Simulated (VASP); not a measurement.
These are r2SCAN+rVV10, VASP's PBE PAW potentials (set 64) (plane waves; VASP) values and carry that method's errors.

The input files of a VASP run:

**INCAR**
```
SYSTEM = Ba
PREC = Accurate
ENCUT = 520
EDIFF = 1E-7
NELM = 100
ALGO = Normal
LREAL = .FALSE.
LASPH = .TRUE.
ISMEAR = 1
SIGMA = 0.1
METAGGA = R2SCAN
LUSE_VDW = .TRUE.
BPARAM = 11.95
CPARAM = 0.0093
LMIXTAU = .TRUE.
LMAXMIX = 4
LWAVE = .FALSE.
LCHARG = .FALSE.
ISIF = 2
```

**POSCAR**
```
Ba
1
   -2.5423857227     2.5423857227     2.5423857227
    2.5423857227    -2.5423857227     2.5423857227
    2.5423857227     2.5423857227    -2.5423857227
Ba
1
Direct
  0.0000000000   0.0000000000   0.0000000000
```

KPOINTS:
```
Automatic mesh
0
Gamma
10 10 10
0 0 0
```

POTCAR, in this order: Ba_sv (PBE.64 set). Program: vasp_std.

Output

**OUTCAR**
```
 ion  position               nearest neighbor table
   1  0.000  0.000  0.000-
  LATTYP: Found a body centered cubic cell.
 ALAT       =     5.0847714454
 Subroutine PRICEL returns:
 Original cell was already a primitive cell.
 Subroutine GETGRP returns: Found 48 space group operations
The static configuration has the point symmetry O_h .
The dynamic configuration has the point symmetry O_h .
 Subroutine INISYM returns: Found 48 space group operations
 Subroutine IBZKPT returns following result:
 Found     47 irreducible k-points:

 Following reciprocal coordinates:
            Coordinates               Weight
  0.000000  0.000000  0.000000      1.000000
  0.100000  0.000000  0.000000     12.000000
  0.200000  0.000000  0.000000     12.000000
  0.300000  0.000000  0.000000     12.000000
  0.400000  0.000000  0.000000     12.000000
  0.500000  0.000000  0.000000      6.000000
  0.100000  0.100000  0.000000     24.000000
  0.200000  0.100000  0.000000     48.000000
  0.300000  0.100000  0.000000     48.000000
  0.400000  0.100000  0.000000     48.000000
  0.200000  0.200000  0.000000     24.000000
  0.300000  0.200000  0.000000     48.000000
  0.400000  0.200000  0.000000     24.000000
  0.300000  0.300000  0.000000     24.000000
  0.100000  0.100000  0.100000      8.000000
  0.200000  0.100000  0.100000     24.000000
  0.300000  0.100000  0.100000     24.000000
  0.400000  0.100000  0.100000     12.000000
 -0.100000  0.100000  0.100000      6.000000
  0.200000  0.200000  0.100000     24.000000
  0.300000  0.200000  0.100000     48.000000
 -0.200000  0.200000  0.100000     24.000000
  0.300000  0.300000  0.100000      8.000000
 -0.300000  0.300000  0.100000     24.000000
 -0.200000  0.300000  0.100000     24.000000
 -0.400000  0.400000  0.100000     24.000000
 -0.300000  0.400000  0.100000     48.000000
  0.500000  0.500000  0.100000     12.000000
 -0.400000  0.500000  0.100000     48.000000
 -0.300000  0.500000  0.100000     24.000000
 -0.400000 -0.400000  0.100000     24.000000
  0.200000  0.200000  0.200000      8.000000
  0.300000  0.200000  0.200000     12.000000
 -0.200000  0.200000  0.200000      6.000000
 -0.300000  0.300000  0.200000     24.000000
 -0.400000  0.400000  0.200000     24.000000
 -0.300000  0.400000  0.200000     24.000000
  0.500000  0.500000  0.200000     12.000000
 -0.400000  0.500000  0.200000     48.000000
 -0.400000 -0.400000  0.200000      8.000000
   k-points           NKPTS =     47   k-points in BZ     NKDIM =     47   number of bands    NBANDS=      9
   number of dos      NEDOS =    301   number of ions     NIONS =      1
   total plane-waves  NPLWV =  46656
   dimension x,y,z NGX =    36 NGY =   36 NGZ =   36
   dimension x,y,z NGXF=    72 NGYF=   72 NGZF=   72
   ions per type =               1
   PREC   = accura    normal or accurate (medium, high low for compatibility)
   ISTART =      0    job   : 0-new  1-cont  2-samecut
   ICHARG =      2    charge: 1-file 2-atom 10-const
   ISPIN  =      1    spin polarized calculation?
   LNONCOLLINEAR =      F non collinear calculations
   LSORBIT =      F    spin-orbit coupling
   INIWAV =      1    electr: 0-lowe 1-rand  2-diag
   ENCUT  =  520.0 eV  38.22 Ry    6.18 a.u.   8.19  8.19  8.19*2*pi/ulx,y,z
   NELM   =    100;   NELMIN=  2; NELMDL= -5     # of ELM steps
   EDIFF  = 0.1E-06   stopping-criterion for ELM
   LREAL  =      F    real-space projection
   NLSPLINE    = F    spline interpolate recip. space projectors
   LMAXMIX     =    4 max onsite mixed and CHGCAR
   VOSKOWN=      0    Vosko Wilk Nusair interpolation
...
```

OSZICAR:
```
       N       E                     dE             d eps       ncg     rms          rms(c)
DAV:   1     0.373272837660E+02    0.37327E+02   -0.43824E+03   846   0.942E+02
DAV:   2    -0.263750127774E+02   -0.63702E+02   -0.62584E+02  1058   0.158E+02
DAV:   3    -0.289528929074E+02   -0.25779E+01   -0.25639E+01  1079   0.391E+01
DAV:   4    -0.290025630559E+02   -0.49670E-01   -0.49609E-01  1379   0.474E+00
DAV:   5    -0.290030123168E+02   -0.44926E-03   -0.44905E-03  1226   0.265E-01    0.149E+00
DAV:   6    -0.255771242527E+02    0.34259E+01   -0.10146E+00  1274   0.785E+00    0.131E+00
DAV:   7    -0.256402531258E+02   -0.63129E-01   -0.55812E-02   948   0.266E+00    0.142E+00
DAV:   8    -0.259727217351E+02   -0.33247E+00   -0.11699E-01   961   0.407E+00    0.502E-01
DAV:   9    -0.258902679758E+02    0.82454E-01   -0.24283E-02   999   0.222E+00    0.298E-01
DAV:  10    -0.259474520240E+02   -0.57184E-01   -0.16892E-01   871   0.388E+00    0.235E-01
DAV:  11    -0.259555653361E+02   -0.81133E-02   -0.22580E-03  1393   0.244E-01    0.238E-01
DAV:  12    -0.259091531430E+02    0.46412E-01   -0.90618E-03   874   0.591E-01    0.325E-01
DAV:  13    -0.261490833262E+02   -0.23993E+00   -0.17960E-01   890   0.364E+00    0.178E-01
DAV:  14    -0.261590473706E+02   -0.99640E-02   -0.38275E-03  1151   0.481E-01    0.190E-01
DAV:  15    -0.261188890355E+02    0.40158E-01   -0.13175E-02   913   0.126E+00    0.855E-02
DAV:  16    -0.261862047931E+02   -0.67316E-01   -0.68109E-02   908   0.265E+00    0.113E-01
DAV:  17    -0.261883494493E+02   -0.21447E-02   -0.19479E-03  1250   0.392E-01    0.978E-02
DAV:  18    -0.261887221679E+02   -0.37272E-03   -0.56802E-05  1135   0.829E-02    0.966E-02
DAV:  19    -0.261888634039E+02   -0.14124E-03   -0.89731E-04   922   0.353E-01    0.715E-02
DAV:  20    -0.261890561815E+02   -0.19278E-03   -0.43136E-04   856   0.175E-01    0.395E-02
DAV:  21    -0.261891916265E+02   -0.13544E-03   -0.24650E-04   933   0.127E-01    0.306E-02
DAV:  22    -0.261892042094E+02   -0.12583E-04   -0.20886E-05   997   0.458E-02    0.262E-02
DAV:  23    -0.261892328948E+02   -0.28685E-04   -0.15438E-05   860   0.357E-02    0.229E-02
DAV:  24    -0.261892509399E+02   -0.18045E-04   -0.93892E-05   848   0.109E-01    0.165E-02
DAV:  25    -0.261892160095E+02    0.34930E-04   -0.14291E-04   890   0.144E-01    0.107E-02
DAV:  26    -0.261892479303E+02   -0.31921E-04   -0.42079E-05   885   0.777E-02    0.833E-03
DAV:  27    -0.261892493012E+02   -0.13709E-05   -0.10578E-05   895   0.414E-02    0.120E-02
DAV:  28    -0.261892490824E+02    0.21877E-06   -0.15735E-06   898   0.152E-02    0.923E-03
DAV:  29    -0.261892492663E+02   -0.18390E-06   -0.81211E-07   871   0.141E-02    0.408E-03
DAV:  30    -0.261892473143E+02    0.19520E-05   -0.17450E-06   850   0.146E-02    0.162E-03
DAV:  31    -0.261892472981E+02    0.16178E-07   -0.21858E-07   898   0.485E-03
   1 F= -.26189247E+02 E0= -.26189130E+02  d E =-.351257E-03
```

File OUTCAR:
```
------------------------ aborting loop because EDIFF is reached ----------------------------------------
  FORCE on cell =-STRESS in cart. coord.  units (eV):
  Direction    XX          YY          ZZ          XY          YZ          ZX
  --------------------------------------------------------------------------------------
  Total       -0.1141285     -0.1141285     -0.1141285      0.0000000      0.0000000     -0.0000000
  in kB       -2.7817650     -2.7817650     -2.7817650      0.0000000      0.0000000     -0.0000000
  external PRESSURE =      -2.7817650 kB  Pullay stress =       0.0000000 kB
  volume of cell :       65.73
      direct lattice vectors                 reciprocal lattice vectors
    -2.542385723  2.542385723  2.542385723     0.000000000  0.196665673  0.196665673
     2.542385723 -2.542385723  2.542385723     0.196665673  0.000000000  0.196665673
     2.542385723  2.542385723 -2.542385723     0.196665673  0.196665673  0.000000000
 POSITION                                       TOTAL-FORCE (eV/Angst)
 -----------------------------------------------------------------------------------
      0.00000      0.00000      0.00000        -0.000000      0.000000     -0.000000
 -----------------------------------------------------------------------------------
    total drift:                               -0.000000      0.000000      0.000000
  FREE ENERGIE OF THE ION-ELECTRON SYSTEM (eV)
  ---------------------------------------------------
  free  energy   TOTEN  =       -26.1892472981 eV

  energy  without entropy=      -26.1888960411  energy(sigma->0) =      -26.18913021
```
(Selected blocks of OUTCAR.)

The compound is Ba in the bcc structure. This cell is one point of a volume scan, at 1.03 of the reference volume.
